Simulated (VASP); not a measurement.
Level of theory: LDA (Ceperley-Alder, Perdew-Zunger), VASP's LDA PAW potentials (set 64) (plane waves; VASP).

Gaps are without spin-orbit coupling.

Q: Order these relaxed crystals by band gap, smallest first: SnBr2, P-3m1 (164); Li3BrO, Pm-3m (221); TlBiF4, P4/mmm (123); CaO, Fm-3m (225).

A: SnBr2, P-3m1 (164) (1.55 eV), TlBiF4, P4/mmm (123) (3.21 eV), CaO, Fm-3m (225) (3.42 eV), Li3BrO, Pm-3m (221) (4.29 eV)
